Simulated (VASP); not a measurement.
# H3CNO in VASP: further runs

The runs below take H3CNO through single point, with LDA.

Program: VASP 6.6.1. These are calculated values, not measurements. Logs are shortened: lines on timing, memory, paths and dates and some standing lists are left out, and cuts for length are marked.

### 1 The cell of the first run

The cell holds a disordered packing, 30 atoms: a = 8.575 Å, b = 8.575 Å, c = 8.575 Å, α = 90.00°, β = 90.00°, γ = 90.00°.

### 2 Single point, LDA

File INCAR:

```
SYSTEM = H3CNO
ALGO = Normal ; EDIFF = 1E-6
ENCUT = 1000 ; GGA_COMPAT = .FALSE.
ISIF = 2 ; ISMEAR = -1
LASPH = .TRUE. ; LCHARG = .TRUE.
LELF = .TRUE. ; LREAL = Auto
LVHAR = .TRUE. ; LWAVE = .FALSE.
NBANDS = 66 ; NELM = 120
PREC = Accurate ; SIGMA = 0.05
```

File KPOINTS:

```
k-points
0
G
  1 1 1
  0 0 0
```

File POSCAR:

```
H3CNO
1.0
    8.5748860000      0.0000000000      0.0000000000
    0.0000000000      8.5748860000      0.0000000000
    0.0000000000      0.0000000000      8.5748860000
N H O C
5 15 5 5
Direct
    0.4941989899      0.8183315790      0.7218288383
    0.5336164236      0.2002358982      0.4636796338
    1.0505095928      0.6934436213      0.1698914714
    0.5138144111      0.9914884000      0.2056237249
    0.2408545140      0.3901392975      0.3260101650
    0.4245420872      0.8603846162      0.8159525386
    0.6079964212      0.8183199170      0.7754155565
    0.5083799365      0.9097380420      0.6547958772
    0.5956347408      0.3035142391      0.4377550909
    0.4926596109      0.2077228782      0.5765557700
    0.6411630429      0.1346606824      0.4810909439
    1.1181256520      0.7926519373      0.1947197899
    1.1172393429      0.5920661802      0.1535297379
    0.9500301228      0.6875776541      0.2398749091
    0.5062691212      0.9892726271      0.0858320449
    0.4268278319      0.9067875655      0.2465222278
    0.5028171803      1.1052625073      0.2517234631
    0.3155027367      0.3311647525      0.2576010923
    0.2843886204      0.4984089584      0.3548152127
    0.2351751382      0.3377537614      0.4362273738
    0.7222836548     -0.1190103285      0.4791900440
    0.2331459567      0.2826393261      0.9733890340
    0.2291925514      0.9893892467      0.6120431222
    0.6931404103      0.5880311412      1.0390225596
    0.2240029780      0.7725467137     -0.1403517201
    0.7301671416     -0.1272903220      0.3471183174
    0.3324708923      0.2482015504      0.8961401936
    0.1220307769      0.9107176469      0.6122763615
    0.7284061852      0.5635410197      1.1621145751
    0.2294024667      0.6809769833     -0.0466711744
```

Potentials or basis: VASP PAW LDA potentials, release 64 (N_h, H_h, O_h, C_h).

Launch:

```
$ cat potpaw_LDA.64/N_h/POTCAR potpaw_LDA.64/H_h/POTCAR potpaw_LDA.64/O_h/POTCAR potpaw_LDA.64/C_h/POTCAR > POTCAR
$ mpirun -np 1 vasp_gam > vasp.out
```

OUTCAR:

```text
SYSTEM = H3CNO
   EDIFF = 1E-6
   ENCUT = 1000
   ISIF = 2
   ISMEAR = -1
   LASPH = .TRUE.
   LREAL = Auto
   NELM = 120
   PREC = Accurate

 ion  position               nearest neighbor table
   1  0.494  0.818  0.722-   8 0.98   6 1.07   7 1.08
   2  0.534  0.200  0.464-  10 1.03   9 1.06  11 1.09
   3  0.051  0.693  0.170-  13 1.05  14 1.05  12 1.05
   4  0.514  0.991  0.206-  15 1.03  17 1.06  16 1.10
   5  0.241  0.390  0.326-  18 1.00  19 1.03  20 1.05
   6  0.425  0.860  0.816-   1 1.07
   7  0.608  0.818  0.775-   1 1.08
   8  0.508  0.910  0.655-   1 0.98
   9  0.596  0.304  0.438-   2 1.06
  10  0.493  0.208  0.577-   2 1.03
  11  0.641  0.135  0.481-   2 1.09
[... 17 lines left out ...]
  29  0.728  0.564  0.162-  24 1.12
  30  0.229  0.681  0.953-  25 1.12

  LATTYP: Found a simple cubic cell.
 ALAT       =     8.5748860000

  Lattice vectors:

 A1 = (   8.5748860000,   0.0000000000,   0.0000000000)
 A2 = (   0.0000000000,   8.5748860000,   0.0000000000)
 A3 = (   0.0000000000,   0.0000000000,   8.5748860000)

Analysis of symmetry for initial positions (statically):
=====================================================================
 Subroutine PRICEL returns:
 Original cell was already a primitive cell.

 Routine SETGRP: Setting up the symmetry group for a
 simple cubic supercell.

 Subroutine GETGRP returns: Found  1 space group operations
 (whereof  1 operations were pure point group operations)
 out of a pool of 48 trial point group operations.

The static configuration has the point symmetry C_1 .

Analysis of symmetry for dynamics (positions and initial velocities):
=====================================================================
 Subroutine PRICEL returns:
 Original cell was already a primitive cell.

 Routine SETGRP: Setting up the symmetry group for a
 simple cubic supercell.

 Subroutine GETGRP returns: Found  1 space group operations
 (whereof  1 operations were pure point group operations)
 out of a pool of 48 trial point group operations.

The dynamic configuration has the point symmetry C_1 .

 Subroutine INISYM returns: Found  1 space group operations
 (whereof  1 operations are pure point group operations),
 and found     1 'primitive' translations

----------------------------------------------------------------------------------------

                                     Primitive cell

  volume of cell :     630.5000

  direct lattice vectors                    reciprocal lattice vectors
     8.574886000  0.000000000  0.000000000     0.116619626  0.000000000  0.000000000
     0.000000000  8.574886000  0.000000000     0.000000000  0.116619626  0.000000000
     0.000000000  0.000000000  8.574886000     0.000000000  0.000000000  0.116619626

  length of vectors
     8.574886000  8.574886000  8.574886000     0.116619626  0.116619626  0.116619626

  position of ions in fractional coordinates (direct lattice)
     0.494198990  0.818331579  0.721828838
     0.533616424  0.200235898  0.463679634
     0.050509593  0.693443621  0.169891471
     0.513814411  0.991488400  0.205623725
     0.240854514  0.390139297  0.326010165
     0.424542087  0.860384616  0.815952539
[... 22 lines left out ...]
     0.728406185  0.563541020  0.162114575
     0.229402467  0.680976983  0.953328826

  ion indices of the primitive-cell ions
   primitive index   ion index
                 1           1
                 2           2
                 3           3
                 4           4
                 5           5
                 6           6
[... 22 lines left out ...]
                29          29
                30          30

----------------------------------------------------------------------------------------

 KPOINTS: k-points

Automatic generation of k-mesh.
 Grid dimensions read from file:
 generate k-points for:    1    1    1

 Generating k-lattice:

  Cartesian coordinates                     Fractional coordinates (reciprocal lattice)
     0.116619626  0.000000000  0.000000000     1.000000000  0.000000000  0.000000000
     0.000000000  0.116619626  0.000000000     0.000000000  1.000000000  0.000000000
     0.000000000  0.000000000  0.116619626     0.000000000  0.000000000  1.000000000

  Length of vectors
     0.116619626  0.116619626  0.116619626

  Shift w.r.t. Gamma in fractional coordinates (k-lattice)
     0.000000000  0.000000000  0.000000000

 Subroutine IBZKPT returns following result:
 ===========================================

 Found      1 irreducible k-points:

 Following reciprocal coordinates:
            Coordinates               Weight
  0.000000  0.000000  0.000000      1.000000
   k-points           NKPTS =      1   k-points in BZ     NKDIM =      1   number of bands    NBANDS=     66
   number of dos      NEDOS =    301   number of ions     NIONS =     30
   total plane-waves  NPLWV = 729000
   dimension x,y,z NGX =    90 NGY =   90 NGZ =   90
   dimension x,y,z NGXF=   180 NGYF=  180 NGZF=  180
   ions per type =               5  15   5   5
   NGX,Y,Z   is equivalent  to a cutoff of  17.45, 17.45, 17.45 a.u.
   NGXF,Y,Z  is equivalent  to a cutoff of  34.90, 34.90, 34.90 a.u.
 SYSTEM =  H3CNO
   PREC   = accura    normal or accurate (medium, high low for compatibility)
   ISTART =      0    job   : 0-new  1-cont  2-samecut
   ICHARG =      2    charge: 1-file 2-atom 10-const
   ISPIN  =      1    spin polarized calculation?
   LNONCOLLINEAR =      F non collinear calculations
   LSORBIT =      F    spin-orbit coupling
   LASPH  =      T    aspherical Exc in radial PAW
   ENCUT  = 1000.0 eV  73.50 Ry    8.57 a.u.  22.11 22.11 22.11*2*pi/ulx,y,z
   NELM   =    120;   NELMIN=  2; NELMDL= -5     # of ELM steps
   EDIFF  = 0.1E-05   stopping-criterion for ELM
   LREAL  =      T    real-space projection
   EDIFFG = 0.1E-04   stopping-criterion for IOM
   NSW    =      0    number of steps for IOM
[... 5 lines left out ...]
   TEBEG  =    0.0;   TEEND  =   0.0 temperature during run
   PSTRESS=    0.0 pullay stress
   NELECT =      90.0000    total number of electrons
   NUPDOWN=      -1.0000    fix difference up-down
   EMIN   =  10.00;   EMAX   =-10.00  energy-range for DOS
   EFERMI =   0.00;   METHOD = LEGACY
   ISMEAR =    -1;   SIGMA  =   0.05  broadening in eV -4-tet -1-fermi 0-gaus
   EFERMI_NEDOS =   21; number of points for ismear=-14 and -15
   IALGO  =     38    algorithm
   IMIX   =      4    mixing-type and parameters
     AMIX     =   0.40;   BMIX     =  1.00
     AMIX_MAG =   1.60;   BMIX_MAG =  1.00
  volume/ion in A,a.u.               =      21.02       141.83
  Fermi-wavevector in a.u.,A,eV,Ry     =   0.855580  1.616812  9.959699  0.732017
  Thomas-Fermi vector in A             =   1.972351
   LORBIT       =      0    0 simple, 1 ext, 2 COOP (PROOUT), +10 PAW based schemes
   GGA     = CA    functional components
   LHFCALC =     F    Hartree Fock is set to
   AEXX    =    0.0000 exact exchange contribution
   IVDW    =     0    specifies the selected vdW correction
   LEPSILON=     F    determine dielectric tensor
   LRPA    =     F    only Hartree local field effects (RPA)
 non-spin polarized calculation
  energy-cutoff  :     1000.00
  volume of cell :      630.50
 maximum number of plane-waves:     22573
 NGX is ok and might be reduce to    90
   NGX = 45   NGY = 45   NGZ = 45

 number of electron      90.0000004 magnetization

 Free energy of the ion-electron system (eV)
  ---------------------------------------------------
  ext. energy  EPLUGINS =         0.00000000
  ---------------------------------------------------
  free energy    TOTEN  =      -180.42954891 eV

  energy without entropy =     -180.42954891  energy(sigma->0) =     -180.42954891

 E-fermi :  -2.2212     XC(G=0):  -5.3016

 val. band max:       -3.4487245723   @ k =   0.0000   0.0000   0.0000
 cond. band min:      -0.2808549411   @ k =   0.0000   0.0000   0.0000
 fundamental gap:      3.1678696312
 Fermi energy:        -2.2212030497

 k-point     1 :       0.0000    0.0000    0.0000
  band No.  band energies     occupation
      1     -27.3074      2.00000
      2     -26.9217      2.00000
      3     -26.7833      2.00000
      4     -26.6743      2.00000
      5     -26.1893      2.00000
      6     -19.0648      2.00000
[... 49 lines left out ...]
     56       1.2243      0.00000
     57       1.9458      0.00000
 [bands above 57 left out]

------------------------ aborting loop because EDIFF is reached ----------------------------------------

  FORCE on cell =-STRESS in cart. coord.  units (eV):
  Direction    XX          YY          ZZ          XY          YZ          ZX
  --------------------------------------------------------------------------------------
  -------------------------------------------------------------------------------------
  Total       -4.3133941     -3.0233600      1.0893122     -2.7373351     -2.3168691     -0.8233678
  in kB      -10.9608607     -7.6827265      2.7680751     -6.9559026     -5.8874472     -2.0922781
  external PRESSURE =      -5.2918374 kB  Pullay stress =       0.0000000 kB

 VOLUME and BASIS-vectors are now :
 -----------------------------------------------------------------------------
  energy-cutoff  :     1000.00
  volume of cell :      630.50
      direct lattice vectors                 reciprocal lattice vectors
     8.574886000  0.000000000  0.000000000     0.116619626  0.000000000  0.000000000
     0.000000000  8.574886000  0.000000000     0.000000000  0.116619626  0.000000000
     0.000000000  0.000000000  8.574886000     0.000000000  0.000000000  0.116619626

 POSITION                                       TOTAL-FORCE (eV/Angst)
 -----------------------------------------------------------------------------------
      4.23770      7.01710      6.18960         1.246935     -0.692363      3.396214
      4.57570      1.71700      3.97600         3.144575     -0.202201      0.092517
      0.43311      5.94620      1.45680         0.121541      0.435504      0.201330
      4.40590      8.50190      1.76320        -1.618410     -1.093788      0.274420
      2.06530      3.34540      2.79550        -0.849616      0.659720      1.632024
      3.64040      7.37770      6.99670         0.736312     -0.491827     -1.273540
[... 22 lines left out ...]
      6.24600      4.83230      1.39011         0.295440     -0.211918      1.168866
      1.96710      5.83930      8.17469         0.400639     -0.965164      0.421800
 -----------------------------------------------------------------------------------
    total drift:                                0.001597      0.005554     -0.000350

  FREE ENERGIE OF THE ION-ELECTRON SYSTEM (eV)
  ---------------------------------------------------
  free  energy   TOTEN  =      -180.4295489144 eV

  energy  without entropy=     -180.4295489143  energy(sigma->0) =     -180.42954891
```

Run time: 3.3 min. Hardware: 1 thread of Intel Xeon Platinum 8375C at 2.90GHz (Ice Lake), shared host; peak memory 0.9 GiB.

What came out:

```yaml
Free_energy: -180.4295 eV
Pressure: -0.5 GPa
Largest_force: 3.684 eV/Å
```

Forces on the atoms (eV/Å):
```
N    1.247 -0.692  3.396
N    3.145 -0.202  0.093
N    0.122  0.436  0.201
N   -1.618 -1.094  0.274
N   -0.850  0.660  1.632
H    0.736 -0.492 -1.274
H   -1.309 -0.496 -0.660
H   -0.050  1.826 -1.716
H   -1.165 -0.170  0.381
H   -0.129  0.374 -0.124
H   -1.823  0.219 -0.241
H   -0.641 -1.121 -0.056
H   -0.808  0.813  0.920
H    1.040 -0.108 -0.428
H    0.198  0.120  0.140
H    1.501  2.062 -0.467
H   -0.410 -1.167  0.102
H    0.678 -0.360 -0.174
H    0.082 -0.132 -0.507
H    0.064 -0.094 -1.022
O   -0.324  0.324  0.254
O   -0.767  0.282  0.582
O   -1.030 -0.588 -0.084
O   -0.403  0.241 -1.197
O   -0.605  0.636 -0.328
C    0.714 -0.578 -0.443
C    0.801 -0.327 -0.640
C    0.911  0.804 -0.206
C    0.295 -0.212  1.169
C    0.401 -0.965  0.422
```

Caveat: the k points lie up to 0.73 Å⁻¹ apart.

### 3 Single point, LDA

File INCAR:

```
ALGO = Normal
EDIFF = 1E-6
ENCUT = 1000
GGA = CA
GGA_COMPAT = F
ISIF = 2
ISMEAR = -1
LASPH = T
LCHARG = F
LREAL = Auto
LWAVE = F
NBANDS = 66
NELM = 120
PREC = Accurate
SIGMA = 0.05
```

File KPOINTS:

```
k-points
0
Gamma
  1 1 1
```

File POSCAR:

```
H3CNO
1.0
    8.5748860000      0.0000000000      0.0000000000
    0.0000000000      8.5748860000      0.0000000000
    0.0000000000      0.0000000000      8.5748860000
N H O C
5 15 5 5
Direct
    0.5016859699      0.8464835567      0.7292108606
    0.5588412487      0.2243061890      0.5132429749
    1.0882943517      0.6785746190      0.3039107459
    0.4590498346      0.9655988429      0.1853319100
    0.1725737228      0.3414739275      0.3427217575
    0.5198553077      0.9319424188      0.7979814542
    0.6061071832      0.7836255782      0.7070414697
    0.4725194014      0.8814344587      0.6202648059
    0.6166612594      0.3076425739      0.4639595209
    0.5497915657      0.2590005278      0.6189236802
    0.6290112778      0.1305090237      0.5214296727
    1.2030597258      0.6744346222      0.2847618032
    1.0779851767      0.5479606376      0.2992576228
    1.0386960246      0.7080677224      0.2018918969
    0.3959003070      1.0182176183      0.1024969895
    0.5205083776      1.0530519006      0.2499391829
    0.5491734817      0.9085018740      0.1191269482
    0.1215293125      0.2721085738      0.2548255452
    0.2777296398      0.3025929441      0.3466751628
    0.1228121283      0.2941613451      0.4388629773
    0.7444763697     -0.0755228699      0.4559244286
    0.2278980735      0.3575441120      0.9083152826
    0.2403647116      0.9550097809      0.5404969815
    0.7222953168      0.5729055757      0.9893775847
    0.1767137196      0.7612462720     -0.0051662494
    0.7925703036     -0.1442818015      0.3545120017
    0.3100449382      0.2751406841      0.8528276644
    0.1206779892      0.9268811270      0.5876812823
    0.7525930957      0.5451034568      1.1154434006
    0.2601200762      0.6626093921     -0.0356039719
```

Potentials or basis: VASP PAW LDA potentials, release 64 (N_h, H_h, O_h, C_h).

Launch:

```
$ cat potpaw_LDA.64/N_h/POTCAR potpaw_LDA.64/H_h/POTCAR potpaw_LDA.64/O_h/POTCAR potpaw_LDA.64/C_h/POTCAR > POTCAR
$ mpirun -np 1 vasp_gam > vasp.out
```

It took 4.8 min on 1 thread of Intel Xeon Platinum 8375C at 2.90GHz (Ice Lake), shared host; peak memory 0.91 GiB.

Results (log left out):

```yaml
Free_energy: -180.4395 eV
Pressure: 0.8 GPa
Largest_force: 4.843 eV/Å
```

Forces on the atoms (eV/Å):
```
N    0.825 -4.119 -2.411
N   -1.262 -2.233 -1.697
N   -1.141 -3.292  0.756
N    2.821 -0.435  0.457
N   -3.442 -0.104 -1.390
H    0.725  2.834  1.999
H   -1.050  0.755  0.777
H   -0.490  0.539 -0.225
H    1.526  1.970 -1.612
H   -0.856  1.017  3.445
H    0.458 -0.711 -0.238
H    1.494  0.740 -0.208
H   -0.112  2.153  0.649
H   -0.333  0.604 -0.681
H   -0.747  0.714 -0.660
H   -0.978 -0.912 -0.721
H   -1.143  0.601  0.978
H    0.363  0.726  0.478
H    3.417 -0.884  0.196
H   -0.307  0.042  0.720
O    0.057  0.089  0.327
O   -1.879  1.488  1.154
O   -0.137  0.024  0.002
O    0.242 -0.153  0.973
O    0.649 -0.625 -0.530
C    0.006 -0.197 -0.483
C    1.876 -1.792 -1.189
C    0.060 -0.029 -0.125
C   -0.242  0.171 -0.945
C   -0.398  1.020  0.202
```

Stress tensor (GPa, compression positive):
```
 0.94 -0.14 -0.30
-0.14  0.41 -0.19
-0.30 -0.19  1.12
```

Levels at points of the mesh, in eV from the Fermi level:
```tsv
k point	band 43	band 44	band 45	band 46	band 47	band 48
(0.00, 0.00, 0.00)	-1.88	-1.56	-1.22	2.01	2.14	2.18
```

Caveat: the k points lie up to 0.73 Å⁻¹ apart.

[end of part 1 of 2]
